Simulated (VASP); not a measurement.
OSZICAR of a VASP run on HgSe (zinc blende):

OSZICAR:
```
       N       E                     dE             d eps       ncg     rms          rms(c)
DAV:   1     0.267688542484E+02    0.26769E+02   -0.87402E+03  1904   0.125E+03
DAV:   2    -0.893185354024E+02   -0.11609E+03   -0.11035E+03  2032   0.285E+02
DAV:   3    -0.943564518636E+02   -0.50379E+01   -0.50073E+01  2292   0.614E+01
DAV:   4    -0.943833518326E+02   -0.26900E-01   -0.26895E-01  1927   0.457E+00
DAV:   5    -0.943834823357E+02   -0.13050E-03   -0.13050E-03  2272   0.310E-01    0.732E+00
DAV:   6    -0.885685872204E+02    0.58149E+01   -0.48791E+00  1952   0.380E+01    0.832E+00
DAV:   7    -0.885027658079E+02    0.65821E-01   -0.52372E-01  1872   0.101E+01    0.456E+00
DAV:   8    -0.884287967688E+02    0.73969E-01   -0.19092E-01  1872   0.466E+00    0.155E+00
DAV:   9    -0.885483319501E+02   -0.11954E+00   -0.16026E-01  1872   0.487E+00    0.271E-01
DAV:  10    -0.885763738556E+02   -0.28042E-01   -0.42972E-02  1892   0.245E+00    0.233E-01
DAV:  11    -0.885557579444E+02    0.20616E-01   -0.42058E-02  1937   0.283E+00    0.397E-01
DAV:  12    -0.885582791724E+02   -0.25212E-02   -0.13545E-03  1987   0.505E-01    0.343E-01
DAV:  13    -0.885550906525E+02    0.31885E-02   -0.27966E-03  1887   0.739E-01    0.410E-01
DAV:  14    -0.885650264056E+02   -0.99358E-02   -0.38481E-03  1872   0.950E-01    0.348E-01
DAV:  15    -0.885804300931E+02   -0.15404E-01   -0.32899E-02  1907   0.234E+00    0.625E-02
DAV:  16    -0.885800659268E+02    0.36417E-03   -0.86242E-04  1982   0.320E-01    0.832E-02
DAV:  17    -0.885802309006E+02   -0.16497E-03   -0.17509E-04  2017   0.207E-01    0.982E-02
DAV:  18    -0.885806273820E+02   -0.39648E-03   -0.64599E-04  1877   0.307E-01    0.462E-02
DAV:  19    -0.885805228564E+02    0.10453E-03   -0.24018E-04  1902   0.238E-01    0.367E-02
DAV:  20    -0.885805257257E+02   -0.28693E-05   -0.20092E-05  2062   0.581E-02    0.183E-02
DAV:  21    -0.885805321468E+02   -0.64211E-05   -0.11081E-05  1887   0.412E-02    0.126E-02
DAV:  22    -0.885805346042E+02   -0.24574E-05   -0.41417E-06  1967   0.268E-02    0.702E-03
DAV:  23    -0.885805397790E+02   -0.51747E-05   -0.24326E-06  1882   0.191E-02    0.444E-03
DAV:  24    -0.885805411757E+02   -0.13967E-05   -0.63088E-07  1997   0.953E-03    0.184E-03
DAV:  25    -0.885805422808E+02   -0.11051E-05   -0.73473E-07  1877   0.110E-02    0.917E-04
DAV:  26    -0.885805421552E+02    0.12554E-06   -0.27011E-08  1251   0.185E-03    0.703E-04
DAV:  27    -0.885805420098E+02    0.14545E-06   -0.10977E-08   946   0.145E-03    0.392E-04
DAV:  28    -0.885805420373E+02   -0.27500E-07   -0.49822E-09   956   0.961E-04
   1 F= -.88580542E+02 E0= -.88580542E+02  d E =0.000000E+00
       N       E                     dE             ncg
```

**Question.** Which electronic solver shows in the log?

**Answer.** It is blocked Davidson (ALGO = Normal, or the opening steps of other solvers). The INCAR had ALGO = Normal.

**Question.** Can the final energy be trusted as converged?

**Answer.** Self-consistency was reached. It stopped with EDIFF = 1E-7, NELM = 100 (SCAN meta-GGA, plane waves, VASP's PBE PAW potentials (set 64)).

The compound is HgSe in the zinc blende structure. It was relaxed first.
